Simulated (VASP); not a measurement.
Here is a VASP 6.6.1 calculation.

INCAR

```
PREC     = Accurate       # precision mode
ENCUT    = 520            # plane-wave cutoff, eV
EDIFF    = 1E-6           # SCF threshold, eV
ISMEAR   = -1             # smearing method
SIGMA    = 0.02           # smearing width, eV
LREAL    = False          # projectors in reciprocal space
LASPH    = True           # aspherical terms in the spheres
NELM     = 100            # most SCF steps
ALGO     = Normal         # electronic algorithm
ISIF     = 2              # what is computed and relaxed
LWAVE    = False          # write WAVECAR
LCHARG   = True           # write CHGCAR
GGA      = PS             # functional
LELF     = True           # ELF
LVHAR    = True         
NBANDS   = 21             # bands
```

KPOINTS

```
regular mesh
0
Gamma
  8 8 8
```

POSCAR

```
CdSiN2
1.0
    1.5639065645      0.9029218760      5.7250019095
   -1.5639065645      0.9029218760      5.7250019095
    0.0000000000     -1.8058437520      5.7250019095
Cd Si N
1 1 2
Direct
    0.9967035431     -0.0032964569     -0.0032964569
    0.4923137606      0.4923137606      0.4923137606
    0.3979882779      0.3979882779      0.3979882779
    0.8629944185      0.8629944185      0.8629944185
```

Potentials or basis: VASP PAW PBE potentials, release 64 (Cd, Si, N).

Command:

```bash
$ cat potpaw_PBE.64/Cd/POTCAR potpaw_PBE.64/Si/POTCAR potpaw_PBE.64/N/POTCAR > POTCAR
$ mpirun -np 1 vasp_std > vasp.out
```

(1) Predict the band gap on the k mesh.

(2) Estimate the largest force.

## Answers

(1) none (metal or under the smearing width).

(2) 0.487 eV/Å.

Caveat: the PAW data sets were made with another functional, which shifts forces and pressure a little.

The PBEsol single point behind this (4 atoms in its input) needed 1.9 min of wall time on one MPI rank of Intel Xeon Platinum 8488C (Sapphire Rapids). The host was shared with other jobs, which can slow a run.
